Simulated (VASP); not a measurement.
These are setup counts from a VASP run with PBE and VASP's PBE PAW potentials (set 64). They follow from the cell, symmetry, mesh and cutoff, not from the functional's accuracy.

Input for VASP

File KPOINTS:
```
Automatic mesh
0
Gamma
4 10 10
0 0 0
```

**POSCAR**
```
BN
1
    0.0000000000     5.5184100000     5.5184100000
    1.8394700000     0.0000000000     1.8394700000
    1.8394700000     1.8394700000     0.0000000000
B N
3 3
Direct
  0.0000000000   0.0000000000   0.0000000000
  0.3333330000   0.0000000000   0.0000000000
  0.6666670000   0.0000000000   0.0000000000
  0.2500000000   0.7500000000   0.7500000000
  0.5833330000   0.7500000000   0.7500000000
  0.9166670000   0.7500000000   0.7500000000
```

### INCAR
```
SYSTEM = BN
PREC = Accurate
ENCUT = 400
EDIFF = 1E-6
NELM = 100
ALGO = Normal
LREAL = .FALSE.
LASPH = .TRUE.
ISMEAR = 0
SIGMA = 0.01
GGA = PE
LWAVE = .FALSE.
LCHARG = .FALSE.
ISIF = 2
```

POTCAR, in this order: B N (PBE.64 set). Program: vasp_std.

**Question.** What will the output report for the number of irreducible k-points (NKPTS), largest plane-wave count, number of space-group operations, FFT grid (NGX, NGY, NGZ)?

**Answer.** 
```
Quantity                                      Result
--------------------------------------  ------------
number of irreducible k-points (NKPTS)           106
largest plane-wave count                         691
number of space-group operations                   6
FFT grid (NGX, NGY, NGZ)                54 × 18 × 18
```

The structure comes from a computed database's BN entry; how it stands against other phases isn't given here. The cell was scaled: it is stretched beyond its equilibrium volume and was not relaxed. The run is one of a series of settings (here a 3×1×1 supercell of the base run's two-atom zinc-blende cell, with the 10×10×10 Γ-centred mesh cut to 4×10×10), some of them coarse on purpose.
